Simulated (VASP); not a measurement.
# VOF₃: training a force field on the fly

VOF₃, molecule in box, 5 atoms in the cell. PBE, machine-learned force field trained on the fly; PAW potentials O, V, F (PBE set).

## Input

INCAR.step1:
```
SYSTEM = VOF3
ALGO = Fast
ANDERSEN_PROB = 0.1
EDIFF = 1E-5
ENCUT = 400
IBRION = 0
ISIF = 2
ISMEAR = 0
ISYM = 0
LCHARG = .False.
LREAL = .False.
LWAVE = .False.
MDALGO = 1
ML_CTIFOR = 1E-6
ML_ICRITERIA = 0
ML_LMLFF = .True.
ML_MODE = train
ML_NMDINT = 1
ML_WTSIF = 1E-10
NELM = 100
NELMIN = 4
NSW = 160
POTIM = 0.7
PREC = Normal
RANDOM_SEED = 70169 0 0
SIGMA = 0.05
TEBEG = 300
```

INCAR.step2:
```
SYSTEM = VOF3
ALGO = Fast
EDIFF = 1E-5
ENCUT = 400
IBRION = 0
ISIF = 2
ISMEAR = 0
ISYM = 0
LANGEVIN_GAMMA = 10 10 10
LCHARG = .False.
LREAL = .False.
LWAVE = .False.
MDALGO = 3
ML_CTIFOR = 0.02
ML_LMLFF = .True.
ML_MODE = train
ML_NMDINT = 2
ML_WTSIF = 1E-10
NELM = 100
NELMIN = 4
NSW = 2500
POTIM = 0.7
PREC = Normal
RANDOM_SEED = 657912 0 0
SIGMA = 0.05
TEBEG = 180
TEEND = 375
```

INCAR.step3:
```
SYSTEM = VOF3
ALGO = Fast
EDIFF = 1E-5
ENCUT = 400
ISMEAR = 0
ISYM = 0
LCHARG = .False.
LREAL = .False.
LWAVE = .False.
ML_LMLFF = .True.
ML_MODE = refit
ML_WTSIF = 1E-10
NELM = 100
NELMIN = 4
PREC = Normal
SIGMA = 0.05
```

INCAR.step4:
```
SYSTEM = VOF3
ENCUT = 400
IBRION = -1
ISMEAR = 0
ISYM = 0
LCHARG = .False.
LWAVE = .False.
ML_LMLFF = .True.
ML_MODE = run
NSW = 0
NWRITE = 2
PREC = Normal
SIGMA = 0.05
```

INCAR.step5:
```
SYSTEM = VOF3
ALGO = Fast
EDIFF = 1E-5
ENCUT = 400
ISMEAR = 0
ISYM = 0
LCHARG = .False.
LREAL = .False.
LWAVE = .False.
NELM = 100
NELMIN = 4
PREC = Normal
SIGMA = 0.05
```

INCAR.step6:
```
SYSTEM = VOF3
EDIFFG = -2E-4
ENCUT = 400
IBRION = 2
ISIF = 2
ISMEAR = 0
ISYM = 0
LCHARG = .False.
LWAVE = .False.
ML_LMLFF = .True.
ML_MODE = run
NSW = 300
NWRITE = 0
PREC = Normal
SIGMA = 0.05
```

INCAR.step9, as INCAR.step6 but for:
```
- EDIFFG = -2E-4
- IBRION = 2
- ISIF = 2
- NSW = 300
+ IBRION = 5
+ NFREE = 2
+ NSW = 1
+ POTIM = 0.01
```

KPOINTS:
```
k-points
0
Gamma
  1 1 1
```

POSCAR.step1:
```
VOF3
1.0
    9.0000000000      0.0000000000      0.0000000000
    0.0000000000      8.5000000000      0.0000000000
    0.0000000000      0.0000000000      8.5000000000
O V F
1 1 3
Direct
    0.5735277800      0.3943882400      0.6447411800
    0.5114722200      0.4946588300      0.5087647200
    0.3555055500      0.5899294100      0.5737058900
    0.4688499900      0.3723411800      0.3552588200
    0.6444944500      0.6276588200      0.4536588200
```

Commands (each step's output is kept before the next begins):
```
cat potpaw_PBE.64/O/POTCAR potpaw_PBE.64/V/POTCAR potpaw_PBE.64/F/POTCAR > POTCAR
cp INCAR.step1 INCAR
cp POSCAR.step1 POSCAR
mpirun -np 4 vasp_gam > vasp.out
cp ML_ABN ../ML_AB
cp CONTCAR POSCAR
cp ../ML_AB ML_AB
cp INCAR.step2 INCAR
mpirun -np 4 vasp_gam > vasp.out
cp ML_ABN ../ML_AB
cp CONTCAR POSCAR
cp ../ML_AB ML_AB
cp INCAR.step3 INCAR
mpirun -np 4 vasp_gam > vasp.out
cp ML_FFN ../ML_FF
cp ../ML_FF ML_FF
rm ML_AB
cp INCAR.step4 INCAR
mpirun -np 4 vasp_gam > vasp.out
cp INCAR.step5 INCAR
mpirun -np 4 vasp_gam > vasp.out
cp INCAR.step6 INCAR
cp POSCAR.step1 POSCAR
mpirun -np 4 vasp_gam > vasp.out
cp CONTCAR ../POSCAR.min
cp CONTCAR POSCAR
cp INCAR.step5 INCAR
mpirun -np 4 vasp_gam > vasp.out
cp INCAR.step4 INCAR
mpirun -np 4 vasp_gam > vasp.out
cp INCAR.step9 INCAR
mpirun -np 4 vasp_gam > vasp.out
# HESSEMAT: energy, positions and Cartesian Hessian from this step
cp HESSEMAT ../HESSEMAT
```

## Result

- Force error of the fit (eV/Å): 0.005
- Energy error of the fit (eV/atom): 0.0001
- DFT steps: 170

The training runs are MD at 180 to 375 K, 1.9 ps in all.

Between the last frame of the training run and the structure relaxed on the force field, the force field gives 0.193 eV and DFT 0.199 eV.

ML_LOGFILE.step1:
```
# STATUS This line describes the overall status of each step.
# STATUS
# STATUS nstep ..... MD time step or input structure counter
# STATUS state ..... One-word description of step action
# STATUS             - "accurate"  (1) : Errors are low, force field is used
# STATUS             - "threshold" (2) : Errors exceeded threshold, structure is sampled from ab initio
# STATUS             - "learning"  (3) : Stored configurations are used for training force field
# STATUS             - "critical"  (4) : Errors are high, ab initio sampling and learning is enforced
# STATUS             - "predict"   (5) : Force field is used in prediction mode only, no error checking
# STATUS             - "predfast"  (6) : Prediction mode only, no error checking, no error estimates
# STATUS             - "interval"  (7) : Errors exceeded threshold, but too close to last sampling (ML_NMDINT)
# STATUS is ........ Integer representation of above one-word description (integer in parenthesis)
# STATUS doabin .... Perform ab initio calculation (T/F)
# STATUS iff ....... Force field available (T/F, False after startup hints to possible convergence problems)
[... 34 lines left out ...]
BEEF                  157   5.03708485E-06   4.03781295E-03   1.91269816E-03   1.00000000E-06   8.99593167E-02   4.69620541E-02
BEEF                  158   4.95729444E-06   3.93180249E-03   1.91313204E-03   1.00000000E-06   8.99920950E-02   4.73583951E-02
BEEF                  159   4.93711381E-06   3.92217585E-03   1.91271335E-03   1.00000000E-06   8.98473571E-02   4.73116268E-02
BEEF                  160   4.95573961E-06   3.96837449E-03   1.93093291E-03   1.00000000E-06   8.96986403E-02   4.73812690E-02
ERR                   157   6.67049000E-05   9.14923858E-03   7.03012034E+00
ERR                   158   6.81337731E-05   9.17786844E-03   6.94008096E+00
ERR                   159   6.91919220E-05   9.21158375E-03   6.92881132E+00
ERR                   160   6.99222229E-05   9.16804021E-03   6.91549296E+00
```

ML_LOGFILE.step2:
```
# STATUS This line describes the overall status of each step.
# STATUS
# STATUS nstep ..... MD time step or input structure counter
# STATUS state ..... One-word description of step action
# STATUS             - "accurate"  (1) : Errors are low, force field is used
# STATUS             - "threshold" (2) : Errors exceeded threshold, structure is sampled from ab initio
# STATUS             - "learning"  (3) : Stored configurations are used for training force field
# STATUS             - "critical"  (4) : Errors are high, ab initio sampling and learning is enforced
# STATUS             - "predict"   (5) : Force field is used in prediction mode only, no error checking
# STATUS             - "predfast"  (6) : Prediction mode only, no error checking, no error estimates
# STATUS             - "interval"  (7) : Errors exceeded threshold, but too close to last sampling (ML_NMDINT)
# STATUS is ........ Integer representation of above one-word description (integer in parenthesis)
# STATUS doabin .... Perform ab initio calculation (T/F)
# STATUS iff ....... Force field available (T/F, False after startup hints to possible convergence problems)
[... 32 lines left out ...]
SPRSC                1456       170       170 O         24        22 V         28        25 F         67        57
BEEF                 2497   6.84128042E-05   1.79828370E-02   6.42153632E-03   2.00000000E-02   7.81279395E-02   5.35370849E-02
BEEF                 2498   6.81322598E-05   1.78194872E-02   6.36120875E-03   2.00000000E-02   7.79602353E-02   5.33860151E-02
BEEF                 2499   6.78007794E-05   1.74341795E-02   6.24144902E-03   2.00000000E-02   7.76723817E-02   5.30258191E-02
BEEF                 2500   6.74152233E-05   1.67784953E-02   6.04846340E-03   2.00000000E-02   7.73014005E-02   5.24065460E-02
ERR                     0   6.99187574E-05   9.14364790E-03   6.91367985E+00
ERR                   154   8.23283031E-05   9.24382341E-03   6.81005657E+00
ERR                  1456   8.29343475E-05   8.60982271E-03   7.22633633E+00
```

ML_LOGFILE.step3:
```
# STATUS This line describes the overall status of each step.
# STATUS
# STATUS nstep ..... MD time step or input structure counter
# STATUS state ..... One-word description of step action
# STATUS             - "accurate"  (1) : Errors are low, force field is used
# STATUS             - "threshold" (2) : Errors exceeded threshold, structure is sampled from ab initio
# STATUS             - "learning"  (3) : Stored configurations are used for training force field
# STATUS             - "critical"  (4) : Errors are high, ab initio sampling and learning is enforced
# STATUS             - "predict"   (5) : Force field is used in prediction mode only, no error checking
# STATUS             - "predfast"  (6) : Prediction mode only, no error checking, no error estimates
# STATUS             - "interval"  (7) : Errors exceeded threshold, but too close to last sampling (ML_NMDINT)
# STATUS is ........ Integer representation of above one-word description (integer in parenthesis)
# STATUS doabin .... Perform ab initio calculation (T/F)
# STATUS iff ....... Force field available (T/F, False after startup hints to possible convergence problems)
[... 20 lines left out ...]
# BEEF bee_ave_stress ... Bayesian error estimate of stresses (average) (kB)
# BEEF              nstep       bee_energy    bee_max_force    bee_ave_force        threshold   bee_max_stress   bee_ave_stress
# BEEF                  2                3                4                5                6                7                8
# SPRSC This line shows the results of sparsification regarding the number
# SPRSC of reference structures and local reference configurations.
# SPRSC
STATUS                  0  learning  3      T      F         0         0
STATUS                  1  accurate  1      F      T         1         1
SPRSC                   0       170       170 O         22        22 V         25        25 F         57        57
ERR                     0   5.08964569E-05   5.12086943E-03   7.18310600E+00
```

VASP 6.6.1 took 283 s on 4 cores (Intel Xeon Platinum 8488C (Sapphire Rapids)), a shared host.
